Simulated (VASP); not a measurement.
Output of a VASP run:

### OUTCAR
```
 ion  position               nearest neighbor table
   1  0.250  0.250  0.000-   5 2.18   6 2.18   4 2.18   3 2.18
   2  0.750  0.750  0.000-   6 2.18   5 2.18   3 2.18   4 2.18
   3  0.113  0.209  0.322-   2 2.18   1 2.18
   4  0.887  0.791  0.678-   1 2.18   2 2.18
   5  0.387  0.709  0.096-   1 2.18   2 2.18
   6  0.613  0.291  0.904-   2 2.18   1 2.18
  LATTYP: Found a body centered orthorhombic cell.
 ALAT       =     5.5277929754
 B/A-ratio  =     1.0346075744
 C/A-ratio  =     1.9095067079
 Subroutine PRICEL returns:
 Original cell was already a primitive cell.
 Subroutine GETGRP returns: Found  8 space group operations
The static configuration has the point symmetry C_2h.
 The point group associated with its full space group is D_2h.
The dynamic configuration has the point symmetry C_2h.
 Subroutine INISYM returns: Found  8 space group operations
 Subroutine IBZKPT returns following result:
 Found     27 irreducible k-points:

 Following reciprocal coordinates:
            Coordinates               Weight
  0.000000  0.000000  0.000000      1.000000
  0.200000  0.000000 -0.000000      4.000000
  0.400000  0.000000 -0.000000      4.000000
 -0.000000  0.200000  0.000000      4.000000
  0.200000  0.200000  0.000000      8.000000
  0.400000  0.200000  0.000000      8.000000
 -0.400000  0.200000 -0.000000      8.000000
 -0.200000  0.200000  0.000000      4.000000
 -0.000000  0.400000  0.000000      4.000000
  0.200000  0.400000  0.000000      8.000000
  0.400000  0.400000  0.000000      8.000000
 -0.400000  0.400000  0.000000      4.000000
 -0.200000  0.400000  0.000000      8.000000
  0.200000  0.200000  0.200000      8.000000
 -0.200000  0.200000  0.200000      2.000000
 -0.400000  0.400000  0.200000      4.000000
 -0.200000  0.400000  0.200000      4.000000
  0.400000 -0.400000  0.200000      4.000000
 -0.400000 -0.400000  0.200000      8.000000
 -0.200000 -0.400000  0.200000      4.000000
  0.200000 -0.200000  0.200000      2.000000
  0.400000 -0.200000  0.200000      4.000000
 -0.400000 -0.200000  0.200000      4.000000
 -0.200000 -0.200000  0.200000      2.000000
 -0.400000  0.400000  0.400000      2.000000
  0.400000 -0.400000  0.400000      2.000000
 -0.400000 -0.400000  0.400000      2.000000
   k-points           NKPTS =     27   k-points in BZ     NKDIM =     27   number of bands    NBANDS=     20
   number of dos      NEDOS =    301   number of ions     NIONS =      6
   total plane-waves  NPLWV = 110592
   dimension x,y,z NGX =    48 NGY =   48 NGZ =   48
   dimension x,y,z NGXF=    96 NGYF=   96 NGZF=   96
   ions per type =               2   4
   PREC   = accura    normal or accurate (medium, high low for compatibility)
   ISTART =      0    job   : 0-new  1-cont  2-samecut
   ICHARG =      2    charge: 1-file 2-atom 10-const
   ISPIN  =      1    spin polarized calculation?
   LNONCOLLINEAR =      F non collinear calculations
   LSORBIT =      F    spin-orbit coupling
   INIWAV =      1    electr: 0-lowe 1-rand  2-diag
   ENCUT  =  400.0 eV  29.40 Ry    5.42 a.u.  10.78 10.78 10.78*2*pi/ulx,y,z
   NELM   =    100;   NELMIN=  2; NELMDL= -5     # of ELM steps
   EDIFF  = 0.1E-05   stopping-criterion for ELM
   LREAL  =      F    real-space projection
   NLSPLINE    = F    spline interpolate recip. space projectors
   LMAXMIX     =    4 max onsite mixed and CHGCAR
   VOSKOWN=      0    Vosko Wilk Nusair interpolation
   EDIFFG = -.2E-01   stopping-criterion for IOM
   NSW    =     60    number of steps for IOM
   NBLOCK =      1;   KBLOCK =     60    inner block; outer block
   IBRION =      2    ionic relax: 0-MD 1-quasi-New 2-CG
   NFREE  =      1    steps in history (QN), initial steepest desc. (CG)
   ISIF   =      3    stress and relaxation
   ISYM   =      2    0-nonsym 1-usesym 2-fastsym
   TEIN   =    0.0    initial temperature
   TEBEG  =    0.0;   TEEND  =   0.0 temperature during run
   SMASS  =  -3.00    Nose mass-parameter (am)
...
```

OSZICAR:
```
       N       E                     dE             d eps       ncg     rms          rms(c)
DAV:   1     0.185743424557E+03    0.18574E+03   -0.11235E+04  1080   0.107E+03
DAV:   2    -0.613189559578E+01   -0.19188E+03   -0.18584E+03  1604   0.209E+02
DAV:   3    -0.214783556356E+02   -0.15346E+02   -0.15305E+02  1296   0.715E+01
DAV:   4    -0.217141043667E+02   -0.23575E+00   -0.23522E+00  1308   0.104E+01
DAV:   5    -0.217190263150E+02   -0.49219E-02   -0.49187E-02  1252   0.146E+00    0.913E+00
DAV:   6    -0.214905776142E+02    0.22845E+00   -0.38473E-01  1284   0.322E+00    0.436E+00
DAV:   7    -0.214485388270E+02    0.42039E-01   -0.26847E-01  1256   0.262E+00    0.104E+00
DAV:   8    -0.214520738220E+02   -0.35350E-02   -0.16203E-02  1272   0.833E-01    0.436E-01
DAV:   9    -0.214525528321E+02   -0.47901E-03   -0.13685E-03  1272   0.225E-01    0.872E-02
DAV:  10    -0.214526872194E+02   -0.13439E-03   -0.45251E-04  1260   0.115E-01    0.239E-02
DAV:  11    -0.214527437903E+02   -0.56571E-04   -0.50025E-05  1292   0.404E-02    0.157E-02
DAV:  12    -0.214527520014E+02   -0.82111E-05   -0.66726E-06  1272   0.154E-02    0.212E-03
DAV:  13    -0.214527530622E+02   -0.10608E-05   -0.23052E-06  1048   0.868E-03    0.964E-04
DAV:  14    -0.214527531309E+02   -0.68773E-07   -0.23451E-07   824   0.320E-03
   1 F= -.21452753E+02 E0= -.21452753E+02  d E =-.214528E+02
       N       E                     dE             d eps       ncg     rms          rms(c)
DAV:   1    -0.214561191521E+02   -0.33661E-02   -0.80958E-02  1240   0.160E+00    0.282E-01
DAV:   2    -0.214537981661E+02    0.23210E-02   -0.51134E-03  1212   0.428E-01    0.115E-01
DAV:   3    -0.214533109768E+02    0.48719E-03   -0.18698E-03  1216   0.206E-01    0.588E-02
DAV:   4    -0.214532901458E+02    0.20831E-04   -0.26839E-05  1332   0.342E-02    0.445E-02
DAV:   5    -0.214532781515E+02    0.11994E-04   -0.35271E-05  1256   0.330E-02    0.148E-02
DAV:   6    -0.214532782389E+02   -0.87330E-07   -0.35036E-06  1248   0.113E-02
   2 F= -.21453278E+02 E0= -.21453278E+02  d E =-.525108E-03
       N       E                     dE             d eps       ncg     rms          rms(c)
DAV:   1    -0.214533396531E+02   -0.61502E-04   -0.14239E-03  1228   0.213E-01    0.372E-02
DAV:   2    -0.214532990782E+02    0.40575E-04   -0.88815E-05  1196   0.564E-02    0.153E-02
DAV:   3    -0.214532911142E+02    0.79640E-05   -0.32218E-05  1216   0.270E-02    0.771E-03
DAV:   4    -0.214532911292E+02   -0.15013E-07   -0.40818E-07   720   0.452E-03
   3 F= -.21453291E+02 E0= -.21453291E+02  d E =-.537998E-03
       N       E                     dE             d eps       ncg     rms          rms(c)
DAV:   1    -0.214536260857E+02   -0.33497E-03   -0.12821E-02  1124   0.611E-01    0.840E-02
DAV:   2    -0.214535228549E+02    0.10323E-03   -0.25419E-04  1268   0.108E-01    0.333E-02
DAV:   3    -0.214534772688E+02    0.45586E-04   -0.68237E-05  1268   0.469E-02    0.192E-02
DAV:   4    -0.214534724842E+02    0.47846E-05   -0.16746E-05  1352   0.232E-02    0.426E-03
DAV:   5    -0.214534726424E+02   -0.15820E-06   -0.64220E-07   752   0.524E-03
   4 F= -.21453473E+02 E0= -.21453473E+02  d E =-.181513E-03
```

File OUTCAR:
```
------------------------ aborting loop because EDIFF is reached ----------------------------------------
  FORCE on cell =-STRESS in cart. coord.  units (eV):
  Direction    XX          YY          ZZ          XY          YZ          ZX
  --------------------------------------------------------------------------------------
  Total        0.0337345      0.0449379     -0.0898128     -0.0000000      0.0000000      0.0000000
  in kB        0.3226560      0.4298114     -0.8590202     -0.0000000      0.0000000      0.0000000
  external PRESSURE =      -0.0355176 kB  Pullay stress =       0.0000000 kB
  volume of cell :      167.51
      direct lattice vectors                 reciprocal lattice vectors
    -2.865820312  5.290315526  2.762199587     0.000000000  0.094512321  0.181015160
     2.865820312 -5.290315526  2.762199587     0.174470115  0.000000000  0.181015160
     2.865820312  5.290315526 -2.762199587     0.174470115  0.094512321  0.000000000
 POSITION                                       TOTAL-FORCE (eV/Angst)
 -----------------------------------------------------------------------------------
      2.86582      5.29032     -1.38110         0.000000      0.000000      0.000000
      2.86582      5.29032      1.38110         0.000000      0.000000      0.000000
      1.19770      1.19696     -0.00000        -0.010654     -0.008810      0.000000
      1.66812      4.09335      2.76220         0.010654      0.008810     -0.000000
      1.19770     -1.19696      2.76220        -0.010654      0.008810     -0.000000
      1.66812      6.48728      0.00000         0.010654     -0.008810      0.000000
 -----------------------------------------------------------------------------------
    total drift:                                0.000000      0.000000     -0.000000
  FREE ENERGIE OF THE ION-ELECTRON SYSTEM (eV)
  ---------------------------------------------------
  free  energy   TOTEN  =       -21.4534726424 eV

  energy  without entropy=      -21.4534726424  energy(sigma->0) =      -21.45347264

 reached required accuracy - stopping structural energy minimisation
```
(Selected blocks of OUTCAR.)

File POSCAR:
```
BeBr2
1
   -2.8595482409     5.2776788831     2.7638964877
    2.8595482409    -5.2776788831     2.7638964877
    2.8595482409     5.2776788831    -2.7638964877
Be Br
2 4
Direct
  0.2500000000   0.2500000000   1.0000000000
  0.7500000000   0.7500000000   1.0000000000
  0.1130218255   0.2088104796   0.3218323051
  0.8869781745   0.7911895204   0.6781676949
  0.3869781745   0.7088104796   0.0957886541
  0.6130218255   0.2911895204   0.9042113459
```

Problem. Write an INCAR and KPOINTS that could have produced this output.

Solution. This is not unique; one that fits is the input of the run itself, PBEsol GGA, plane waves, VASP's PBE PAW potentials (set 64).

**INCAR**
```
# general
SYSTEM =BeBr2
PREC   =Accurate
ENCUT  =400   # plane-wave cut-off (eV)
LREAL  =.False.
LASPH  =.True.

# electronic loop
EDIFF  =1E-6
NELM   =100   # most electronic steps
ALGO   =Normal
LMAXMIX=4   # l cut-off of mixed one-centre charges

# smearing
ISMEAR =0   # Gaussian
SIGMA  =0.05   # width (eV)

# functional
GGA    =PS   # PBEsol

# ions
IBRION =2   # conjugate gradients
NSW    =60   # most ionic steps
ISIF   =3   # ions, shape and volume
EDIFFG =-0.02

# output
LWAVE  =.False.
LCHARG =.False.
```

**KPOINTS**
```
kpoints
0
gamma
  5 5 5
0 0 0
```

POTCAR, in this order: Be Br (PBE.64 set). Program: vasp_std.

Without a dispersion term in the relaxation, distances and binding between the weakly bound layers, chains or molecules are unreliable, and so is what depends on them.

The structure comes from a computed database's BeBr2 entry (Ibam); how it stands against other phases isn't given here. This run relaxes it. Symmetry was kept, so distortions that lower it aren't found. The start is the result of an earlier pass.
